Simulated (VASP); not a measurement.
# K7Ta8O24 (a cell with a defect) in VASP: single point with PBEsol

Aim: the single point of K7Ta8O24 (a cell with a defect) with PBEsol.

Program: VASP 6.6.1. These are calculated values, not measurements. Logs are shortened: lines on timing, memory, paths and dates and some standing lists are left out, and cuts for length are marked.

### Step 1. The cell of the first run

The cell holds a defect, 39 atoms: a = 7.971 Å, b = 7.971 Å, c = 7.971 Å, α = 90.00°, β = 90.00°, γ = 90.00°.

### Step 2. Single point, PBEsol

The input, INCAR:

```
PREC = Accurate
ENCUT = 520
EDIFF = 1E-6
ISMEAR = -1
SIGMA = 0.05
LREAL = Auto
LASPH = T
NELM = 60
ALGO = Normal
ISIF = 2
LWAVE = F
LCHARG = F
GGA = PS
NBANDS = 172
NELECT = 296.0
ISYM = 0
```

The input, KPOINTS:

```
Automatic mesh
0
Gamma
  1 1 1
  0.25 0.25 0.25
```

The input, POSCAR:

```
K7Ta8O24
1.0
    7.9708780000      0.0000000000      0.0000000000
    0.0000000000      7.9708780000      0.0000000000
    0.0000000000      0.0000000000      7.9708780000
K Ta O
7 8 24
Direct
    0.0000490000      0.9996510000      0.9991820000
    0.0000450000      0.9997790000      0.4998680000
    0.0003700000      0.4998870000      0.9999720000
    0.0003860000      0.4998100000      0.4991940000
    0.5002990000      0.0000520000      0.9992460000
    0.5004040000      0.0000000000      0.5000440000
    0.5006850000      0.4995770000      0.9997400000
    0.2520360000      0.2518380000      0.2509600000
    0.2520820000      0.2514410000      0.7478540000
    0.2525480000      0.7488330000      0.2516230000
    0.2515050000      0.7482410000      0.7485310000
    0.7488890000      0.2513940000      0.2513560000
    0.7489880000      0.2513000000      0.7482400000
    0.7493840000      0.7483250000      0.2508960000
    0.7484160000      0.7480210000      0.7477630000
    0.2501440000      0.2496920000      0.9994810000
    0.2474280000      0.2473880000      0.4994640000
    0.2508380000      0.7498730000      0.9995300000
    0.2471600000      0.7521050000      0.4996650000
    0.7498080000      0.2500780000      0.9996790000
    0.7524770000      0.2472220000      0.4996470000
    0.7497720000      0.7494540000      0.9998580000
    0.7532600000      0.7524480000      0.4998260000
    0.9999480000      0.2496300000      0.2494970000
    0.0001110000      0.2500520000      0.7496160000
    0.0001730000      0.7500520000      0.2491530000
    0.0003970000      0.7497890000      0.7501100000
    0.4999200000      0.2474910000      0.2472140000
    0.5001700000      0.2476670000      0.7519480000
    0.5001650000      0.7520240000      0.2477000000
    0.5004710000      0.7523060000      0.7516200000
    0.2504290000      0.9996340000      0.2497190000
    0.2504790000      0.9998850000      0.7494380000
    0.2474120000      0.4996300000      0.2468190000
    0.2478940000      0.4998540000      0.7521370000
    0.7498280000      0.9997400000      0.2495480000
    0.7501730000      0.9999650000      0.7500060000
    0.7528410000      0.4997620000      0.2475780000
    0.7530830000      0.4999840000      0.7521070000
```

Potentials or basis: VASP PAW PBE potentials, release 64 (K_sv, Ta_pv, O).

The run is started by

```
$ cat potpaw_PBE.64/K_sv/POTCAR potpaw_PBE.64/Ta_pv/POTCAR potpaw_PBE.64/O/POTCAR > POTCAR
$ mpirun -np 1 vasp_std > vasp.out
```

OUTCAR:

```text
PREC = Accurate
   ENCUT = 520
   EDIFF = 1E-6
   ISMEAR = -1
   LREAL = Auto
   LASPH = T
   NELM = 60
   ISIF = 2
   GGA = PS
   NELECT = 296.0
   ISYM = 0

 ion  position               nearest neighbor table
   1  0.000  1.000  0.999-  27 2.81  37 2.81  26 2.82  25 2.82  16 2.82  33 2.82  24 2.82  22 2.82
                            18 2.82  36 2.82  20 2.82  32 2.82  11 3.47  13 3.47  14 3.47  15 3.47
   2  0.000  1.000  0.500-  23 2.78  19 2.79  17 2.79  21 2.79  33 2.82  37 2.82  25 2.82  24 2.82
                            27 2.82  26 2.82  32 2.82  36 2.82  13 3.46  14 3.46  12 3.46  15 3.46
   3  0.000  0.500  1.000-  34 2.78  38 2.79  39 2.79  35 2.79  26 2.81  27 2.82  24 2.82  16 2.82
                            22 2.82  25 2.82  20 2.82  18 2.82  14 3.45   8 3.45  11 3.46  12 3.46
   4  0.000  0.500  0.499-  19 2.81  38 2.81  34 2.81  17 2.82  23 2.82  24 2.82  25 2.82  39 2.82
                            26 2.82  35 2.82  21 2.82  27 2.82  12 3.44  14 3.44   8 3.44   9 3.45
   5  0.500  0.000  0.999-  29 2.79  31 2.79  28 2.79  30 2.80  37 2.81  20 2.82  33 2.82  18 2.82
                            16 2.82  36 2.82  22 2.82  32 2.82  13 3.46   9 3.46  11 3.46  10 3.46
   6  0.500  0.000  0.500-  31 2.81  21 2.81  33 2.81  29 2.82  37 2.82  36 2.82  32 2.82  30 2.82
                            28 2.82  17 2.82  23 2.82  19 2.82  10 3.44   9 3.44  15 3.44  13 3.44
   7  0.501  0.500  1.000-  20 2.81  22 2.81  28 2.82  29 2.82  38 2.82  39 2.82  18 2.82  34 2.82
                            35 2.82  16 2.82  30 2.82  31 2.82   8 3.44  12 3.44  13 3.44  15 3.44
   8  0.252  0.252  0.251-  34 1.98  28 1.98  17 1.98  16 2.00  24 2.01  32 2.01   7 3.44   4 3.44
                             6 3.45   3 3.45   5 3.46   2 3.47   1 3.48
   9  0.252  0.251  0.748-  29 1.98  17 1.98  35 1.98  33 2.01  16 2.01  25 2.01   6 3.44   7 3.45
[... 23 lines left out ...]
  26  0.000  0.750  0.249-  14 2.00  10 2.01   3 2.81   1 2.82   4 2.82   2 2.82
  27  0.000  0.750  0.750-  11 2.00  15 2.01   1 2.81   3 2.82   2 2.82   4 2.82
  28  0.500  0.247  0.247-   8 1.98  12 1.99   5 2.79   7 2.82   6 2.82
  29  0.500  0.248  0.752-   9 1.98  13 1.98   5 2.79   6 2.82   7 2.82
  30  0.500  0.752  0.248-  10 1.97  14 1.99   5 2.80   6 2.82   7 2.82
  31  0.500  0.752  0.752-  15 1.98  11 1.98   5 2.79   6 2.81   7 2.82
  32  0.250  1.000  0.250-  10 2.00   8 2.01   6 2.82   5 2.82   2 2.82   1 2.82
  33  0.250  1.000  0.749-   9 2.01  11 2.01   6 2.81   5 2.82   2 2.82   1 2.82
  34  0.247  0.500  0.247-   8 1.98  10 1.99   3 2.78   4 2.81   7 2.82
  35  0.248  0.500  0.752-  11 1.98   9 1.98   3 2.79   7 2.82   4 2.82
  36  0.750  1.000  0.250-  14 2.00  12 2.01   5 2.82   6 2.82   2 2.82   1 2.82
  37  0.750  1.000  0.750-  13 2.00  15 2.01   1 2.81   5 2.81   6 2.82   2 2.82
  38  0.753  0.500  0.248-  12 1.98  14 1.98   3 2.79   4 2.81   7 2.82
  39  0.753  0.500  0.752-  15 1.98  13 1.98   3 2.79   7 2.82   4 2.82

IMPORTANT INFORMATION: All symmetrisations will be switched off!
NOSYMM: (Re-)initialisation of all symmetry stuff for point group C_1.

----------------------------------------------------------------------------------------

                                     Primitive cell

  volume of cell :     506.4289

  direct lattice vectors                    reciprocal lattice vectors
     7.970878000  0.000000000  0.000000000     0.125456694  0.000000000  0.000000000
     0.000000000  7.970878000  0.000000000     0.000000000  0.125456694  0.000000000
     0.000000000  0.000000000  7.970878000     0.000000000  0.000000000  0.125456694

  length of vectors
     7.970878000  7.970878000  7.970878000     0.125456694  0.125456694  0.125456694

  position of ions in fractional coordinates (direct lattice)
     0.000049000  0.999651000  0.999182000
     0.000045000  0.999779000  0.499868000
     0.000370000  0.499887000  0.999972000
     0.000386000  0.499810000  0.499194000
     0.500299000  0.000052000  0.999246000
     0.500404000  0.000000000  0.500044000
[... 31 lines left out ...]
     0.752841000  0.499762000  0.247578000
     0.753083000  0.499984000  0.752107000

  ion indices of the primitive-cell ions
   primitive index   ion index
                 1           1
                 2           2
                 3           3
                 4           4
                 5           5
                 6           6
[... 31 lines left out ...]
                38          38
                39          39

----------------------------------------------------------------------------------------

 KPOINTS: Automatic mesh

Automatic generation of k-mesh.
 Grid dimensions read from file:
 generate k-points for:    1    1    1

 Generating k-lattice:

  Cartesian coordinates                     Fractional coordinates (reciprocal lattice)
     0.125456694  0.000000000  0.000000000     1.000000000  0.000000000  0.000000000
     0.000000000  0.125456694  0.000000000     0.000000000  1.000000000  0.000000000
     0.000000000  0.000000000  0.125456694     0.000000000  0.000000000  1.000000000

  Length of vectors
     0.125456694  0.125456694  0.125456694

  Shift w.r.t. Gamma in fractional coordinates (k-lattice)
     0.250000000  0.250000000  0.250000000

 Subroutine IBZKPT returns following result:
 ===========================================

 Found      4 irreducible k-points:

 Following reciprocal coordinates:
            Coordinates               Weight
  0.250000  0.250000  0.250000      2.000000
 -0.250000  0.250000  0.250000      2.000000
 -0.250000 -0.250000  0.250000      2.000000
  0.250000 -0.250000  0.250000      2.000000
   k-points           NKPTS =      4   k-points in BZ     NKDIM =      4   number of bands    NBANDS=    172
   number of dos      NEDOS =    301   number of ions     NIONS =     39
   total plane-waves  NPLWV = 216000
   dimension x,y,z NGX =    60 NGY =   60 NGZ =   60
   dimension x,y,z NGXF=   120 NGYF=  120 NGZF=  120
   ions per type =               7   8  24
   NGX,Y,Z   is equivalent  to a cutoff of  12.51, 12.51, 12.51 a.u.
   NGXF,Y,Z  is equivalent  to a cutoff of  25.03, 25.03, 25.03 a.u.
 SYSTEM =  unknown system
   PREC   = accura    normal or accurate (medium, high low for compatibility)
   ISTART =      0    job   : 0-new  1-cont  2-samecut
   ICHARG =      2    charge: 1-file 2-atom 10-const
   ISPIN  =      1    spin polarized calculation?
   LNONCOLLINEAR =      F non collinear calculations
   LSORBIT =      F    spin-orbit coupling
   LASPH  =      T    aspherical Exc in radial PAW
   ENCUT  =  520.0 eV  38.22 Ry    6.18 a.u.  14.82 14.82 14.82*2*pi/ulx,y,z
   NELM   =     60;   NELMIN=  2; NELMDL= -5     # of ELM steps
   EDIFF  = 0.1E-05   stopping-criterion for ELM
   LREAL  =      T    real-space projection
   EDIFFG = 0.1E-04   stopping-criterion for IOM
   NSW    =      0    number of steps for IOM
   IBRION =     -1    ionic relax: 0-MD 1-quasi-New 2-CG
   NFREE  =      0    steps in history (QN), initial steepest desc. (CG)
   ISIF   =      2    stress and relaxation
   ISYM   =      0    0-nonsym 1-usesym 2-fastsym
   POTIM  = 0.5000    time-step for ionic-motion
   TEBEG  =    0.0;   TEEND  =   0.0 temperature during run
   PSTRESS=    0.0 pullay stress
   NELECT =     296.0000    total number of electrons
   NUPDOWN=      -1.0000    fix difference up-down
   EMIN   =  10.00;   EMAX   =-10.00  energy-range for DOS
   EFERMI =   0.00;   METHOD = LEGACY
   ISMEAR =    -1;   SIGMA  =   0.05  broadening in eV -4-tet -1-fermi 0-gaus
   EFERMI_NEDOS =   21; number of points for ismear=-14 and -15
   IALGO  =     38    algorithm
   IMIX   =      4    mixing-type and parameters
     AMIX     =   0.40;   BMIX     =  1.00
     AMIX_MAG =   1.60;   BMIX_MAG =  1.00
  volume/ion in A,a.u.               =      12.99        87.63
  Fermi-wavevector in a.u.,A,eV,Ry     =   1.368777  2.586613 25.491187  1.873549
  Thomas-Fermi vector in A             =   2.494711
   LORBIT       =      0    0 simple, 1 ext, 2 COOP (PROOUT), +10 PAW based schemes
   GGA     = PS    functional components
   LHFCALC =     F    Hartree Fock is set to
   AEXX    =    0.0000 exact exchange contribution
   IVDW    =     0    specifies the selected vdW correction
   LEPSILON=     F    determine dielectric tensor
   LRPA    =     F    only Hartree local field effects (RPA)
 non-spin polarized calculation
  energy-cutoff  :      520.00
  volume of cell :      506.43
 maximum number of plane-waves:     13601
   NGX = 29   NGY = 29   NGZ = 29

 number of electron     295.9999886 magnetization

 Free energy of the ion-electron system (eV)
  ---------------------------------------------------
  ext. energy  EPLUGINS =         0.00000000
  ---------------------------------------------------
  free energy    TOTEN  =      -336.61163481 eV

  energy without entropy =     -336.61163481  energy(sigma->0) =     -336.61163481

 E-fermi :   2.5579     XC(G=0): -10.9316

 val. band max:        1.2780155980   @ k =   0.2500   0.2500   0.2500
 cond. band min:       4.3335704353   @ k =  -0.2500   0.2500   0.2500
 fundamental gap:      3.0555548372
 Fermi energy:         2.5578543028

 k-point     1 :       0.2500    0.2500    0.2500
  band No.  band energies     occupation
      1     -32.7218      2.00000
      2     -32.7216      2.00000
      3     -32.7187      2.00000
      4     -32.7181      2.00000
      5     -32.7180      2.00000
      6     -32.7102      2.00000
[... 152 lines left out ...]
    159       6.1745      0.00000
    160       6.1750      0.00000

 k-point     2 :      -0.2500    0.2500    0.2500
  band No.  band energies     occupation
      1     -32.7218      2.00000
      2     -32.7216      2.00000
      3     -32.7189      2.00000
      4     -32.7181      2.00000
      5     -32.7178      2.00000
      6     -32.7102      2.00000
[... 152 lines left out ...]
    159       6.1741      0.00000
    160       6.1758      0.00000

 k-point     3 :      -0.2500   -0.2500    0.2500
  band No.  band energies     occupation
      1     -32.7218      2.00000
      2     -32.7216      2.00000
      3     -32.7189      2.00000
      4     -32.7180      2.00000
      5     -32.7178      2.00000
      6     -32.7102      2.00000
[... 152 lines left out ...]
    159       6.1745      0.00000
    160       6.1760      0.00000

 k-point     4 :       0.2500   -0.2500    0.2500
  band No.  band energies     occupation
      1     -32.7218      2.00000
      2     -32.7216      2.00000
      3     -32.7189      2.00000
      4     -32.7181      2.00000
      5     -32.7177      2.00000
      6     -32.7103      2.00000
[... 152 lines left out ...]
    159       6.1738      0.00000
    160       6.1764      0.00000
 [bands above 160 left out]

------------------------ aborting loop because EDIFF is reached ----------------------------------------

  FORCE on cell =-STRESS in cart. coord.  units (eV):
  Direction    XX          YY          ZZ          XY          YZ          ZX
  --------------------------------------------------------------------------------------
  -------------------------------------------------------------------------------------
  Total        5.2163825      5.1991121      5.2082520     -0.0023342      0.0077411     -0.0029311
  in kB       16.5029477     16.4483098     16.4772256     -0.0073846      0.0244905     -0.0092730
  external PRESSURE =      16.4761610 kB  Pullay stress =       0.0000000 kB

 VOLUME and BASIS-vectors are now :
 -----------------------------------------------------------------------------
  energy-cutoff  :      520.00
  volume of cell :      506.43
      direct lattice vectors                 reciprocal lattice vectors
     7.970878000  0.000000000  0.000000000     0.125456694  0.000000000  0.000000000
     0.000000000  7.970878000  0.000000000     0.000000000  0.125456694  0.000000000
     0.000000000  0.000000000  7.970878000     0.000000000  0.000000000  0.125456694

 POSITION                                       TOTAL-FORCE (eV/Angst)
 -----------------------------------------------------------------------------------
      0.00039      7.96810      7.96436         0.009291      0.006589      0.014507
      0.00036      7.96912      3.98439         0.010844      0.002380     -0.008321
      0.00295      3.98454      7.97065         0.003307     -0.000652     -0.010619
      0.00308      3.98392      3.97901         0.000824      0.002669      0.012440
      3.98782      0.00041      7.96487         0.001892     -0.007360      0.012399
      3.98866      0.00000      3.98579        -0.001091     -0.003956     -0.013352
[... 31 lines left out ...]
      6.00080      3.98354      1.97341        -0.010464      0.001837      0.000746
      6.00273      3.98531      5.99495        -0.018364     -0.019634     -0.006741
 -----------------------------------------------------------------------------------
    total drift:                               -0.001226      0.006696      0.013706

  FREE ENERGIE OF THE ION-ELECTRON SYSTEM (eV)
  ---------------------------------------------------
  free  energy   TOTEN  =      -336.6116348097 eV

  energy  without entropy=     -336.6116348097  energy(sigma->0) =     -336.61163481
```

It took 6.5 min on 1 thread of Intel Xeon 6975P-C (Granite Rapids), shared host; peak memory 0.6 GiB.

What came out:

```yaml
Free_energy: -336.6116 eV
Largest_force: 0.037 eV/Å
```

Forces on the atoms (eV/Å):
```
K    0.009  0.007  0.015
K    0.011  0.002 -0.008
K    0.003 -0.001 -0.011
K    0.001  0.003  0.012
K    0.002 -0.007  0.012
K   -0.001 -0.004 -0.013
K   -0.012  0.010 -0.001
Ta  -0.021 -0.018 -0.003
Ta  -0.017 -0.001  0.008
Ta  -0.026 -0.018 -0.015
Ta   0.006  0.003 -0.006
Ta  -0.005 -0.007 -0.007
Ta   0.001 -0.002  0.001
Ta  -0.013  0.005 -0.003
Ta   0.009  0.012  0.016
O    0.000 -0.001  0.002
O    0.009  0.006  0.009
O   -0.006 -0.001  0.014
O    0.020 -0.004 -0.005
O    0.007 -0.001  0.000
O   -0.002  0.005  0.009
O    0.006  0.009 -0.015
O   -0.010 -0.004 -0.018
O    0.006 -0.004  0.003
O    0.009 -0.008 -0.001
O    0.007 -0.007  0.010
O   -0.008  0.009 -0.002
O    0.030  0.003  0.004
O    0.011  0.004 -0.007
O    0.021 -0.006  0.006
O   -0.025 -0.010 -0.001
O   -0.006  0.012 -0.001
O   -0.006 -0.002 -0.001
O    0.009  0.034  0.013
O    0.004 -0.005 -0.008
O    0.003  0.010  0.005
O    0.004 -0.005 -0.007
O   -0.010  0.002  0.001
O   -0.018 -0.020 -0.007
```

Caveat: the cell carries a net charge on a neutralising background, which shifts energy and pressure; the cell is charged against a uniform background, so pressure and absolute levels hang on convention; the PAW data sets were made with another functional, which shifts forces and pressure a little; spin-orbit coupling is left out, which moves the levels of the heavy elements.
